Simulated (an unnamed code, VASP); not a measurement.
**One calculation of WSeS, two programs**

```xyz
3
Lattice="3.2215 0.0000 0.0000 -1.6108 2.7899 0.0000 0.0000 0.0000 32.0000" Properties=species:S:1:pos:R:3 pbc="T T T"
W     0.0000    0.0000   16.0586
S     0.0000    1.8599   17.6012
Se    0.0000    1.8599   14.3402
```

The cell was built by a generator and needn't be a form met in nature.

Alike in both runs: functional PBE; dispersion D3(BJ); k mesh 12 × 12 × 1; occupations gaussian, width 0.02 eV; no spin polarisation.

The unnamed code relaxed the structure, and its values are those at the end. VASP's run is a single point on that final structure, the one shown.

|  | VASP | unnamed code |
| --- | --- | --- |
| version | VASP 6.6.1 | unnamed code |
| potentials or method | VASP PAW PBE potentials, release 64 (W_sv, S, Se) | scalar-relativistic, plane waves, PAW |
| plane-wave cutoff (eV) | 520 | 420 |
| valence electrons in the cell | 26 | 36 |

VASP gave:

```
gap on the k mesh at the Fermi level (eV) : 1.79
least direct gap on the mesh (eV)         : 1.81
rms of the force components (eV/Å)        : 0.019
```

Estimate the unnamed code's values.

gap on the k mesh at the Fermi level (eV): 1.79; least direct gap on the mesh (eV): 1.81; rms of the force components (eV/Å): 0.002.

The two sets of potentials don't hold the same shells in valence.

Caveats: spin-orbit coupling is left out, which moves the levels of the heavy elements. PBE gaps usually lie below the measured ones, often by a third to a half.

Run times:

- unnamed code: 17 s of wall time on 1 thread of an Intel Xeon 6975P-C (Granite Rapids), started by `dft run input.yaml --threads 1 --pin off --max-ram 2560MiB --backend cpu --events-out ev --progress --plain --runs-dir out`.

Each run was timed once on a shared host, so it is rough. The unnamed code's time covers its whole relaxation, of 2 steps. The unnamed code was a development build. These times show the scale of the cost.
